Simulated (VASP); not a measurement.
A 70-atom supercell of AlN (wurtzite) holds Al vacancy with a neighbouring N vacancy in charge state +2. It is relaxed twice: without spin polarisation (moment 0), and spin-polarised with the total moment held at 2 μB. Method: PBE GGA, VASP's PBE PAW potentials (set 64) (plane waves; VASP 6.6.1). Numerical set-up: PREC = Normal, LREAL = Auto, ISYM = 0, NELECT = 278.0, EDIFF = 1E-5, 400 eV cut-off, 1×1×1 Γ-centred mesh, Gaussian smearing of 0.050 eV, potentials Al N.

The cell is charged, with a uniform compensating background. The supercell is sampled at Γ alone, which is coarse: total energies, pressure and levels can be off, energies of defects by several tenths of an eV.

Question: Which spin state lies lower, and by how much?

Answer: The state with 2 μB lies lower, by 0.44 eV. The state without spin polarisation has partly filled levels, only 0.03 eV apart. A spin-polarised singlet (opposite spins on different sites) was not tried and could lie lower than it.

The cell is a supercell with a defect, built from AlN (wurtzite).
